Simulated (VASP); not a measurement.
# A VASP study of LaCrSb3 (LDA + U): structure first, properties next, part 2 of 3

Aim: relax LaCrSb3 with LDA + U, compute its properties on that cell and hold them against experiment. The start is a computed cell from the Materials Project.

VASP 6.6.1; LDA, DFT+U (Cr d 4 eV), spin-polarised from a ferromagnetic start; plane waves and PAW (La, Cr_pv, Sb).

Still holding for the runs below: The magnetic state follows from one typed start and may not be the lowest. A U on the itinerant d states of such a compound is hard to justify; it moves the bands at the Fermi level and favours large moments.

So far, moment of the cell, from the last line of the log (μB): step 2 (relaxing cell and atoms (LDA + U)) 15.0.

## Step 5: Band structure (LDA + U)

Levels along the symmetry lines show where the bands peak and cross; KPOINTS_OPT computes them in the converged potential.

Input file INCAR:

```
SYSTEM = LaCrSb3
PREC = Accurate
ENCUT = 400
EDIFF = 1E-06
NELM = 150
ISMEAR = 0
SIGMA = 0.05
LREAL = .FALSE.
ALGO = Normal
GGA = CA
NBANDS = 139
ISPIN = 2
MAGMOM = 0.012 0.012 0.012 0.012 3.733 3.733 3.733 3.733 -0.131 -0.131 -0.131 -0.131 -0.056 -0.056 -0.056 -0.056 0.012 0.012 0.012 0.012
LDAU = .TRUE.
LDAUTYPE = 2
LDAUL = -1 2 -1
LDAUU = 0 4 0
LDAUJ = 0 0 0
LDAUPRINT = 1
LASPH = .TRUE.
LMAXMIX = 6
AMIX = 0.2
BMIX = 1E-04
AMIX_MAG = 0.8
BMIX_MAG = 1E-04
LORBIT = 11
LWAVE = .FALSE.
LCHARG = .FALSE.
KPAR = 2
NCORE = 4
```

Input file POSCAR:

```
LaCrSb3
1.0
   13.2134181237      0.0000000000      0.0000000000
    0.0000000000      6.0351469925      0.0000000000
    0.0000000000      0.0000000000      6.3023428545
La Cr Sb
4 4 12
Direct
    0.6918619891      0.5001707157      0.2500000000
    0.3081380109      0.4998292843      0.7500000000
    0.6918619891      0.9998292843      0.7500000000
    0.3081380109      0.0001707157      0.2500000000
    0.0932577550      0.7500000000      0.5000000000
    0.9067422450      0.2500000000      0.0000000000
    0.9067422450      0.2500000000      0.5000000000
    0.0932577550      0.7500000000      0.0000000000
    0.9331496222      0.6262861678      0.2500000000
    0.0668503778      0.3737138322      0.7500000000
    0.9331496222      0.8737138322      0.7500000000
    0.0668503778      0.1262861678      0.2500000000
    0.7718095287      0.9932486428      0.2500000000
    0.2281904713      0.0067513472      0.7500000000
    0.7718095287      0.5067513572      0.7500000000
    0.2281904713      0.4932486528      0.2500000000
    0.4990425953      0.7500000000      0.5000000000
    0.5009574047      0.2500000000      0.0000000000
    0.5009574047      0.2500000000      0.5000000000
    0.4990425953      0.7500000000      0.0000000000
```

Input file KPOINTS:

```
Automatic mesh
0
Gamma
2 3 3
0 0 0
```

Input file KPOINTS_OPT:

```
Line mode
12
Line-mode
Reciprocal
  0.00000000   0.00000000   0.00000000 GAMMA
  0.00000000   0.50000000   0.00000000 X

  0.00000000   0.50000000   0.00000000 X
  0.00000000   0.50000000   0.50000000 S

  0.00000000   0.50000000   0.50000000 S
  0.00000000   0.00000000   0.50000000 Y

  0.00000000   0.00000000   0.50000000 Y
  0.00000000   0.00000000   0.00000000 GAMMA

  0.00000000   0.00000000   0.00000000 GAMMA
  0.50000000   0.00000000   0.00000000 Z

  0.50000000   0.00000000   0.00000000 Z
  0.50000000   0.50000000   0.00000000 U

  0.50000000   0.50000000   0.00000000 U
  0.50000000   0.50000000   0.50000000 R

  0.50000000   0.50000000   0.50000000 R
  0.50000000   0.00000000   0.50000000 T

  0.50000000   0.00000000   0.50000000 T
  0.50000000   0.00000000   0.00000000 Z

  0.00000000   0.00000000   0.50000000 Y
  0.50000000   0.00000000   0.50000000 T

  0.50000000   0.50000000   0.00000000 U
  0.00000000   0.50000000   0.00000000 X

  0.00000000   0.50000000   0.50000000 S
  0.50000000   0.50000000   0.50000000 R
```

Potentials, in the order of the species: La, Cr_pv and Sb (LDA family, release 64).

On the command line:

```console
> mpirun -np 8 vasp_std
```

The job ended after 19 min (8 MPI ranks of Intel Xeon 6975P-C (Granite Rapids), shared host; peak memory 5.5 GiB; 2.6 h of CPU time).

Spin-orbit coupling is off here; with elements this heavy it splits and shifts levels by tenths of an eV or more.

Numbers from this step:

```
SCF cycles   : 23
bands        : 139
Fermi energy : 8.6 eV
pressure     : -0.01137 GPa
```

Spin up. Electronic bands along the path, in eV, zero at the Fermi level; # counts the bands kept:

```
          point    #47    #48    #49    #50    #51    #52   #53   #54
              Γ  -0.19   0.18   0.41   0.42   0.65   0.73  1.06  1.07
0.55 of the way  -0.39  -0.21  -0.16  -0.04   0.58   0.64  1.10  1.11
              X  -0.49  -0.49  -0.41  -0.41   0.41   0.41  0.56  0.56
0.55 of the way  -0.34  -0.34  -0.22  -0.22   0.10   0.10  0.50  0.50
              S  -0.32  -0.32  -0.32  -0.32   0.01   0.01  0.01  0.01
0.45 of the way  -0.34  -0.34  -0.28  -0.28  -0.11  -0.11  0.53  0.53
              Y  -0.78  -0.78  -0.61  -0.61   0.38   0.38  0.88  0.88
0.55 of the way  -0.68  -0.13  -0.02   0.05   0.72   0.74  0.93  1.08
              Γ  -0.19   0.18   0.41   0.42   0.65   0.73  1.06  1.07
0.55 of the way  -0.16   0.18   0.25   0.58   0.64   0.70  1.10  1.19
              Z  -0.13   0.18   0.21   0.53   0.69   0.77  1.07  1.16
0.55 of the way  -0.46  -0.34  -0.06   0.14   0.56   0.62  0.97  1.12
              U  -0.47  -0.47  -0.34  -0.34   0.28   0.28  0.49  0.49
0.55 of the way  -0.38  -0.38  -0.23  -0.23   0.22   0.22  0.50  0.50
              R  -0.53  -0.53  -0.53  -0.53   0.20   0.20  0.20  0.20
0.55 of the way  -0.49  -0.49  -0.28  -0.28  -0.06  -0.06  0.72  0.72
              T  -0.70  -0.70  -0.24  -0.24   0.25   0.25  0.71  0.71
0.55 of the way  -0.41  -0.07  -0.01   0.20   0.52   0.75  0.95  0.97
              Z  -0.13   0.18   0.21   0.53   0.69   0.77  1.07  1.16
      jump to Y  -0.78  -0.78  -0.61  -0.61   0.38   0.38  0.88  0.88
0.55 of the way  -0.73  -0.73  -0.39  -0.39   0.30   0.30  0.76  0.76
              T  -0.70  -0.70  -0.24  -0.24   0.25   0.25  0.71  0.71
      jump to U  -0.47  -0.47  -0.34  -0.34   0.28   0.28  0.49  0.49
0.45 of the way  -0.48  -0.48  -0.38  -0.38   0.33   0.33  0.52  0.52
              X  -0.49  -0.49  -0.41  -0.41   0.41   0.41  0.56  0.56
      jump to S  -0.32  -0.32  -0.32  -0.32   0.01   0.01  0.01  0.01
```

Of the projections kept (La, Cr, Sb), the largest for each band there; the rest of the weight can lie on other orbitals:

```
point      #47      #48      #49      #50      #51      #52      #53      #54
    Γ  Cr 0.53  La 0.67  Cr 0.68  Sb 0.45  Sb 0.40  Cr 0.62  Cr 0.44  Cr 0.49
    X  Cr 0.65  Cr 0.65  Cr 0.52  Cr 0.52  Sb 0.54  Sb 0.54  Sb 0.66  Sb 0.66
    S  Sb 0.55  Sb 0.55  Sb 0.55  Sb 0.55  Sb 0.44  Sb 0.44  Sb 0.44  Sb 0.44
    Y  Cr 0.59  Cr 0.59  Cr 0.73  Cr 0.73  Sb 0.65  Sb 0.65  Cr 0.43  Cr 0.43
    Γ  Cr 0.53  La 0.67  Cr 0.68  Sb 0.45  Sb 0.40  Cr 0.62  Cr 0.44  Cr 0.49
    Z  Cr 0.53  La 0.64  Cr 0.66  Sb 0.37  Cr 0.68  Sb 0.50  La 0.48  Sb 0.45
```

Spin down. Electronic bands along the path, in eV, zero at the Fermi level; # counts the bands kept:

```
          point    #31    #32    #33    #34    #35    #36    #37    #38
              Γ  -1.37  -1.30  -0.41  -0.41   0.24   0.29   0.86   1.15
0.55 of the way  -1.13  -1.04  -0.39  -0.24   0.28   0.76   0.90   0.95
              X  -0.77  -0.77   0.16   0.16   0.22   0.22   0.45   0.45
0.55 of the way  -0.83  -0.83  -0.43  -0.43   0.00   0.00   0.28   0.28
              S  -0.80  -0.80  -0.80  -0.80  -0.48  -0.48  -0.48  -0.48
0.45 of the way  -0.81  -0.81  -0.77  -0.77  -0.25  -0.25   0.37   0.37
              Y  -0.91  -0.91  -0.57  -0.57   0.19   0.19   0.54   0.54
0.55 of the way  -1.22  -1.19  -0.56  -0.31   0.07   0.45   0.66   0.80
              Γ  -1.37  -1.30  -0.41  -0.41   0.24   0.29   0.86   1.15
0.55 of the way  -1.27  -1.26  -0.42  -0.29   0.11   0.31   0.92   1.24
              Z  -1.19  -1.02  -0.43  -0.19   0.02   0.33   0.85   1.30
0.55 of the way  -1.09  -0.96  -0.31  -0.21   0.15   0.55   0.66   0.85
              U  -0.87  -0.87  -0.07  -0.07   0.03   0.03   0.39   0.39
0.55 of the way  -0.83  -0.83  -0.29  -0.29  -0.11  -0.11   0.32   0.32
              R  -0.90  -0.90  -0.90  -0.90  -0.35  -0.35  -0.35  -0.35
0.55 of the way  -1.11  -1.11  -0.62  -0.62  -0.02  -0.02   0.23   0.23
              T  -1.06  -1.06  -0.55  -0.55   0.03   0.03   0.11   0.11
0.55 of the way  -1.12  -1.07  -0.70  -0.20   0.12   0.43   0.47   0.65
              Z  -1.19  -1.02  -0.43  -0.19   0.02   0.33   0.85   1.30
      jump to Y  -0.91  -0.91  -0.57  -0.57   0.19   0.19   0.54   0.54
0.55 of the way  -1.00  -1.00  -0.55  -0.55   0.12   0.12   0.25   0.25
              T  -1.06  -1.06  -0.55  -0.55   0.03   0.03   0.11   0.11
      jump to U  -0.87  -0.87  -0.07  -0.07   0.03   0.03   0.39   0.39
0.45 of the way  -0.82  -0.82   0.05   0.05   0.10   0.10   0.40   0.40
              X  -0.77  -0.77   0.16   0.16   0.22   0.22   0.45   0.45
      jump to S  -0.80  -0.80  -0.80  -0.80  -0.48  -0.48  -0.48  -0.48
```

Of the projections kept (La, Cr, Sb), the largest for each band there; the rest of the weight can lie on other orbitals:

```
point      #31      #32      #33      #34      #35      #36      #37      #38
    Γ  La 0.58  Sb 0.63  Sb 0.56  Sb 0.50  La 0.75  Sb 0.51  La 0.57  La 0.79
    X  Sb 0.63  Sb 0.63  Sb 0.57  Sb 0.57  Sb 0.50  Sb 0.50  Sb 0.45  Sb 0.45
    S  Sb 0.70  Sb 0.70  Sb 0.70  Sb 0.70  Sb 0.73  Sb 0.72  Sb 0.72  Sb 0.72
    Y  Sb 0.61  Sb 0.61  Sb 0.64  Sb 0.64  Sb 0.57  Sb 0.57  Sb 0.57  Sb 0.57
    Γ  La 0.58  Sb 0.63  Sb 0.56  Sb 0.50  La 0.75  Sb 0.51  La 0.57  La 0.79
    Z  Sb 0.52  Sb 0.67  Sb 0.55  Sb 0.51  La 0.76  Sb 0.49  Sb 0.50  La 0.84
```

There is no gap at this level.

## Step 6: Total and projected DOS (LDA + U)

Here the states are counted by energy and projected on the atoms. The mesh is finer than in the run before.

Changes to INCAR since step 5:

```diff
@@ -5,3 +5,3 @@
 NELM = 150
-ISMEAR = 0
+ISMEAR = -5
 SIGMA = 0.05
@@ -28,3 +28,3 @@
 LCHARG = .FALSE.
-KPAR = 2
-NCORE = 4
+KPAR = 8
+NEDOS = 2001
```

POSCAR is that of step 5.

Input file KPOINTS:

```
Automatic mesh
0
Gamma
3 5 5
0 0 0
```

On the command line:

```console
> mpirun -np 8 vasp_std
```

Wall time 6.9 min (8 MPI ranks); peak memory 9.2 GiB.

On this mesh force components of up to 0.36 eV/Å appear, so the relaxed positions are not converged with the sampling. With tetrahedra the forces and stress of a metal are not exact derivatives of the energy.

Numbers from this step:

* SCF cycles: 24
* irreducible k-points: 18
* free energy (TOTEN): -120.3725 eV
* Fermi energy: 8.531 eV
* pressure: -0.02248 GPa
* moment of the cell, from the last line of the log: 14.72 μB
* DOS at the Fermi level: 5.010 states/eV/cell

The density of states has structure finer than the step of the table below, so its rows give means over 0.5 eV, whole bins alone (the curve runs from -12.0 to 0.659 eV). Peaks (eV: height): total up -2.64: 16.6, -2.32: 19.0, -2.00: 14.8, -1.75: 13.4; total down -8.68: 13.2, -2.08: 12.7, -1.68: 10.4, -1.11: 9.91; Cr d up -3.12: 5.27, -2.64: 8.15, -2.32: 8.72, -2.00: 8.24; Cr d down -1.11: 0.632, -0.95: 0.599, -0.55: 0.554, 0.50: 0.694; Sb p up -2.88: 2.38, -2.32: 2.67, -2.08: 2.06, -1.75: 2.25.

States under -12.0 eV and over 0.7 eV are left out. Density of states against energy, zero at the Fermi level; means over each step; 7 of 13 lines; values in states/eV/cell:

```
energy (eV)  total up  total down  Cr d up  Cr d down  Sb p up  Sb p down  La d up
      -11.5     0.739       0.628   6.2e-4     1.1e-4  0.00566    0.00437   4.4e-4
      -11.0      1.65        1.70  0.00300    0.00146   0.0168     0.0169  0.00183
      -10.5      2.40        2.33   0.0114    0.00472   0.0333     0.0322  0.00525
      -10.0      3.02        2.98   0.0258     0.0101   0.0465     0.0473   0.0112
       -9.5      3.52        3.35   0.0550     0.0209   0.0493     0.0483   0.0238
       -9.0      5.17        4.30    0.100     0.0294   0.0727     0.0644   0.0388
       -8.5      5.56        6.74   0.0980     0.0560   0.0724     0.0789   0.0460
       -8.0     0.709       0.748  0.00164    0.00110   0.0225     0.0220  0.00717
       -7.5     0.580       0.579        0          0   0.0219     0.0215  0.00673
       -7.0     0.386       0.382        0          0   0.0134     0.0131  0.00477
       -6.5     0.256       0.252        0          0  0.00636    0.00621  0.00356
       -6.0    0.0315      0.0291        0          0   5.5e-4     5.2e-4   3.7e-4
       -5.5     0.498     0.00178   0.0625     2.3e-5    0.101     4.6e-4  0.00517
       -5.0      4.36       0.697    0.555    0.00832    0.940      0.190   0.0548
       -4.5      3.99        5.01    0.494     0.0832    0.886       1.31   0.0619
       -4.0      6.21        4.68     1.19     0.0625     1.32       1.27    0.108
       -3.5      7.08        5.14     2.56     0.0929     1.17       1.38    0.127
       -3.0      12.4        4.15     5.37     0.0814     1.82       1.16    0.295
       -2.5      15.0        6.58     7.12      0.130     2.04       1.83    0.412
       -2.0      13.0        9.88     6.21      0.290     1.83       2.79    0.387
       -1.5      9.55        8.63     3.35      0.372     1.64       2.44    0.511
       -1.0      7.01        6.48     2.37      0.440     1.18       1.86    0.525
       -0.5      5.12        4.01     1.46      0.365    0.945       1.17    0.358
        0.0      4.38        4.17    0.988      0.413    0.867       1.04    0.302
```

Force by atom:

```
atom  x (eV/Å)  y (eV/Å)  z (eV/Å)   size
 La1    -0.358    -0.005     0.000  0.358
 La2     0.358     0.005     0.000  0.358
 La3    -0.358     0.005     0.000  0.358
 La4     0.358    -0.005     0.000  0.358
 Cr5     0.041     0.000     0.000  0.041
 Cr6    -0.041     0.000     0.000  0.041
 Cr7    -0.041     0.000     0.000  0.041
 Cr8     0.041     0.000     0.000  0.041
 Sb9    -0.021     0.060     0.000  0.063
Sb10     0.021    -0.060     0.000  0.063
Sb11    -0.021    -0.060     0.000  0.063
Sb12     0.021     0.060     0.000  0.063
Sb13     0.086    -0.020     0.000  0.088
Sb14    -0.086     0.020     0.000  0.088
Sb15     0.086     0.020     0.000  0.088
Sb16    -0.086    -0.020     0.000  0.088
Sb17     0.004     0.000     0.000  0.004
Sb18    -0.004     0.000     0.000  0.004
Sb19    -0.004     0.000     0.000  0.004
Sb20     0.004     0.000     0.000  0.004
```

The finer mesh and the other smearing move the Fermi level by -0.07 eV from the 2×3×3 run, one measure of the sampling error in the zero of the bands above. Of the states within 0.3 eV of the Fermi level, the largest shares in the PAW spheres are Sb p 22 %, Cr d 16 % and La d 7 %. The rest lies in smaller channels or between the spheres.

## Step 7: Volume scan with LDA + U, volume scale 0.94

An equation of state needs energies on both sides of the minimum, all on one mesh and cutoff.

Changes to INCAR since step 6:

```diff
@@ -5,3 +5,3 @@
 NELM = 150
-ISMEAR = -5
+ISMEAR = 0
 SIGMA = 0.05
@@ -10,3 +10,3 @@
 GGA = CA
-NBANDS = 139
+NBANDS = 115
 ISPIN = 2
@@ -28,3 +28,4 @@
 LCHARG = .FALSE.
-KPAR = 8
-NEDOS = 2001
+KPAR = 2
+NCORE = 4
+ISIF = 2
```

Changes to POSCAR since step 6:

```diff
@@ -2,5 +2,5 @@
 1.0
-   13.2134181237      0.0000000000      0.0000000000
-    0.0000000000      6.0351469925      0.0000000000
-    0.0000000000      0.0000000000      6.3023428545
+   12.9436808426      0.0000000000      0.0000000000
+    0.0000000000      5.9119461579      0.0000000000
+    0.0000000000      0.0000000000      6.1736875126
 La Cr Sb
```

Input file KPOINTS:

```
Automatic mesh
0
Gamma
2 3 3
0 0 0
```

On the command line:

```console
> mpirun -np 8 vasp_std
```

Wall time 91 s (8 MPI ranks); peak memory 2.2 GiB; 12 min of CPU time.

The scan keeps the cell's shape and the fractional positions fixed.

This step gave:

```
SCF cycles                                        : 23
bands                                             : 115
irreducible k-points                              : 8
free energy (TOTEN)                               : -120.0477 eV
energy at zero smearing                           : -120.0433 eV
Fermi energy                                      : 9.372 eV
pressure                                          : 5.228 GPa
moment of the cell, from the last line of the log : 14.70 μB
```

Spin moment in the PAW sphere by atom:

```
atom  spin moment in the PAW sphere (μB)
 La1                                0.01
 La2                                0.01
 La3                                0.01
 La4                                0.01
 Cr5                                3.66
 Cr6                                3.66
 Cr7                                3.66
 Cr8                                3.66
 Sb9                               -0.12
Sb10                               -0.12
Sb11                               -0.12
Sb12                               -0.12
Sb13                               -0.05
Sb14                               -0.05
Sb15                               -0.05
Sb16                               -0.05
Sb17                                0.01
Sb18                                0.01
Sb19                                0.01
Sb20                                0.01
```

Force by atom:

```
atom  x (eV/Å)  y (eV/Å)  z (eV/Å)   size
 La1    -0.021    -0.037     0.000  0.042
 La2     0.021     0.037     0.000  0.042
 La3    -0.021     0.037     0.000  0.042
 La4     0.021    -0.037     0.000  0.042
 Cr5     0.120     0.000     0.000  0.120
 Cr6    -0.120     0.000     0.000  0.120
 Cr7    -0.120     0.000     0.000  0.120
 Cr8     0.120     0.000     0.000  0.120
 Sb9    -0.067     0.019     0.000  0.070
Sb10     0.067    -0.019     0.000  0.070
Sb11    -0.067    -0.019     0.000  0.070
Sb12     0.067     0.019     0.000  0.070
Sb13    -0.118     0.011     0.000  0.118
Sb14     0.118    -0.011     0.000  0.118
Sb15    -0.118    -0.011     0.000  0.118
Sb16     0.118     0.011     0.000  0.118
Sb17     0.017     0.000     0.000  0.017
Sb18    -0.017     0.000     0.000  0.017
Sb19    -0.017     0.000     0.000  0.017
Sb20     0.017     0.000     0.000  0.017
```

The pressure here is 5.23 GPa.

## Step 8: Volume scan with LDA + U, volume scale 0.96

INCAR is that of step 7.

Changes to POSCAR since step 7:

```diff
@@ -2,5 +2,5 @@
 1.0
-   12.9436808426      0.0000000000      0.0000000000
-    0.0000000000      5.9119461579      0.0000000000
-    0.0000000000      0.0000000000      6.1736875126
+   13.0348365279      0.0000000000      0.0000000000
+    0.0000000000      5.9535809533      0.0000000000
+    0.0000000000      0.0000000000      6.2171656177
 La Cr Sb
```

KPOINTS is that of step 7.

On the command line:

```console
> mpirun -np 8 vasp_std
```

Elapsed: 1.7 min, on 8 MPI ranks; peak memory 2.3 GiB; 13 min of CPU time.

This step gave:

```yaml
free_energy_toten: -120.3253 eV
energy_at_zero_smearing: -120.3207 eV
fermi_energy: 9.103 eV
pressure: 3.291 GPa
moment_of_the_cell_from_the_last_line_of_the_log: 14.79 μB
```

Force by atom:

```
atom  x (eV/Å)  y (eV/Å)  z (eV/Å)    size
 La1   -0.0106   -0.0214    0.0000  0.0239
 La2    0.0106    0.0214    0.0000  0.0239
 La3   -0.0106    0.0214    0.0000  0.0239
 La4    0.0106   -0.0214    0.0000  0.0239
 Cr5    0.0771    0.0000    0.0000  0.0771
 Cr6   -0.0771    0.0000    0.0000  0.0771
 Cr7   -0.0771    0.0000    0.0000  0.0771
 Cr8    0.0771    0.0000    0.0000  0.0771
 Sb9   -0.0430    0.0130    0.0000  0.0449
Sb10    0.0430   -0.0130    0.0000  0.0449
Sb11   -0.0430   -0.0130    0.0000  0.0449
Sb12    0.0430    0.0130    0.0000  0.0449
Sb13   -0.0772    0.0062    0.0000  0.0774
Sb14    0.0772   -0.0062    0.0000  0.0774
Sb15   -0.0772   -0.0062    0.0000  0.0774
Sb16    0.0772    0.0062    0.0000  0.0774
Sb17    0.0109    0.0000    0.0000  0.0109
Sb18   -0.0109    0.0000    0.0000  0.0109
Sb19   -0.0109    0.0000    0.0000  0.0109
Sb20    0.0109    0.0000    0.0000  0.0109
```

The pressure falls from 5.23 to 3.29 GPa.

The run ends at a pressure of 3.29 GPa, with forces up to 0.077 eV/Å.

## Step 9: Volume scan with LDA + U, volume scale 0.98

INCAR is that of step 8.

Changes to POSCAR since step 8:

```diff
@@ -2,5 +2,5 @@
 1.0
-   13.0348365279      0.0000000000      0.0000000000
-    0.0000000000      5.9535809533      0.0000000000
-    0.0000000000      0.0000000000      6.2171656177
+   13.1247347931      0.0000000000      0.0000000000
+    0.0000000000      5.9946414298      0.0000000000
+    0.0000000000      0.0000000000      6.2600439770
 La Cr Sb
```

KPOINTS is that of step 8.

On the command line:

```console
> mpirun -np 8 vasp_std
```

Wall time 1.8 min (8 MPI ranks); peak memory 2.4 GiB.

The pressure falls from 3.29 to 1.55 GPa.

The run ends at a pressure of 1.55 GPa, with forces up to 0.040 eV/Å.

## Step 10: Volume scan with LDA + U, volume scale 1

INCAR is that of step 9.

Changes to POSCAR since step 9:

```diff
@@ -2,5 +2,5 @@
 1.0
-   13.1247347931      0.0000000000      0.0000000000
-    0.0000000000      5.9946414298      0.0000000000
-    0.0000000000      0.0000000000      6.2600439770
+   13.2134181237      0.0000000000      0.0000000000
+    0.0000000000      6.0351469925      0.0000000000
+    0.0000000000      0.0000000000      6.3023428545
 La Cr Sb
```

KPOINTS is that of step 9.

On the command line:

```console
> mpirun -np 8 vasp_std
```

The job ended after 1.8 min (8 MPI ranks; peak memory 2.4 GiB; 14 min of CPU time).

The pressure falls from 1.55 to -0.01 GPa.

The run ends at a pressure of -0.01 GPa, with forces up to 0.0073 eV/Å.

## Step 11: Volume scan with LDA + U, volume scale 1.02

INCAR is that of step 10.

Changes to POSCAR since step 10:

```diff
@@ -2,5 +2,5 @@
 1.0
-   13.2134181237      0.0000000000      0.0000000000
-    0.0000000000      6.0351469925      0.0000000000
-    0.0000000000      0.0000000000      6.3023428545
+   13.3009267542      0.0000000000      0.0000000000
+    0.0000000000      6.0751160182      0.0000000000
+    0.0000000000      0.0000000000      6.3440814408
 La Cr Sb
```

KPOINTS is that of step 10.

On the command line:

```console
> mpirun -np 8 vasp_std
```

It took 1.9 min on 8 MPI ranks; peak memory 2.4 GiB; 15 min of CPU time.

The pressure falls from -0.01 to -1.41 GPa.

The run ends at a pressure of -1.41 GPa, with forces up to 0.029 eV/Å.

(Part 2 of 3 ends here.)

[Lines on the potential files, build, host, timing and source positions are cut from VASP's logs without a mark.]

[Logs are printed without paths, hosts, clocks, repeated set-up lines and the standing remarks that a program may print on its own settings, such as how far it seeks lower states.]

[Hosts, paths, dates, database ids (printed as entryN), source tags and the programs' standing remarks are cut or masked in the printed files.]

[A measured line is paired with the nearest computed mode of its activity, which favours agreement.]

[In band tables of VASP the shares of atoms and orbitals are scaled to a sum of 1 inside the atoms' spheres.]
